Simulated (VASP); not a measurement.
All values below come from PBEsol GGA, VASP's PBE PAW potentials (set 64) (plane waves; VASP).

VASP input:

### POSCAR
```
TlCl
1.0
  3.6148905200   0.0000000000   0.0000000000
  0.0000000000   3.6148905200   0.0000000000
  0.0000000000   0.0000000000   3.6148905200
Tl Cl
1 1
Cart
  0.0000000000   0.0000000000   0.0000000000
  1.8074452600   1.8074452600   1.8074452600
```

### KPOINTS
```
Automatic mesh
0
Gamma
7 7 7
0 0 0
```

### INCAR
```
! general
SYSTEM   =  TlCl
PREC     =  Accurate
ENCUT    =  500
LREAL    =  .FALSE.
LASPH    =  .TRUE.

! electronic loop
EDIFF    =  1E-6
NELM     =  100
ALGO     =  Normal
LMAXMIX  =  4

! smearing
ISMEAR   =  0
SIGMA    =  0.05

! functional
GGA      =  PS

! ions
IBRION   =  2
NSW      =  40
ISIF     =  3
EDIFFG   =  -0.02
PSTRESS  =  50

! output
LWAVE    =  .FALSE.
LCHARG   =  .FALSE.
```

POTCAR, in this order: Tl_d Cl (PBE.64 set). Program: vasp_std.

The run wrote:

OSZICAR:
```
       N       E                     dE             d eps       ncg     rms          rms(c)
DAV:   1     0.969187734219E+02    0.96919E+02   -0.10279E+04   584   0.125E+03
DAV:   2    -0.346712169919E+01   -0.10039E+03   -0.96682E+02   734   0.258E+02
DAV:   3    -0.658995061154E+01   -0.31228E+01   -0.31204E+01   608   0.429E+01
DAV:   4    -0.661215937499E+01   -0.22209E-01   -0.22208E-01   692   0.429E+00
DAV:   5    -0.661245515266E+01   -0.29578E-03   -0.29578E-03   644   0.461E-01    0.489E+00
DAV:   6    -0.639454860893E+01    0.21791E+00   -0.45681E-01   596   0.469E+00    0.301E+00
DAV:   7    -0.638055585228E+01    0.13993E-01   -0.90375E-02   608   0.188E+00    0.148E+00
DAV:   8    -0.637928968783E+01    0.12662E-02   -0.11541E-02   626   0.919E-01    0.170E-01
DAV:   9    -0.637909676745E+01    0.19292E-03   -0.70999E-04   656   0.208E-01    0.577E-02
DAV:  10    -0.637914179120E+01   -0.45024E-04   -0.21706E-04   578   0.987E-02    0.193E-02
DAV:  11    -0.637913572866E+01    0.60625E-05   -0.26505E-05   608   0.430E-02    0.108E-02
DAV:  12    -0.637913567369E+01    0.54971E-07   -0.21598E-06   546   0.121E-02
   1 F= -.49049748E+01 E0= -.49049748E+01  d E =-.490497E+01
```

### OUTCAR
```
------------------------ aborting loop because EDIFF is reached ----------------------------------------
  FORCE on cell =-STRESS in cart. coord.  units (eV):
  Direction    XX          YY          ZZ          XY          YZ          ZX
  --------------------------------------------------------------------------------------
  Total        1.5113340      1.5113340      1.5113340      0.0000000      0.0000000     -0.0000000
  in kB       51.2608236     51.2608236     51.2608236      0.0000000      0.0000000     -0.0000000
  external PRESSURE =       1.2608236 kB  Pullay stress =      50.0000000 kB
  volume of cell :       47.24
      direct lattice vectors                 reciprocal lattice vectors
     3.614890520  0.000000000  0.000000000     0.276633551  0.000000000  0.000000000
     0.000000000  3.614890520  0.000000000     0.000000000  0.276633551  0.000000000
     0.000000000  0.000000000  3.614890520     0.000000000  0.000000000  0.276633551
  FREE ENERGIE OF THE ION-ELECTRON SYSTEM (eV)
  ---------------------------------------------------
  free  energy   TOTEN  =        -6.3791356737 eV

  energy  without entropy=       -6.3791356737  energy(sigma->0) =       -6.37913567
  enthalpy is  TOTEN    =        -4.9049748398 eV   P V=        1.4741608339

 reached required accuracy - stopping structural energy minimisation
```
(Selected blocks of OUTCAR.)

The compound is TlCl in the CsCl type structure. It was relaxed first under an external pressure of 5 GPa.
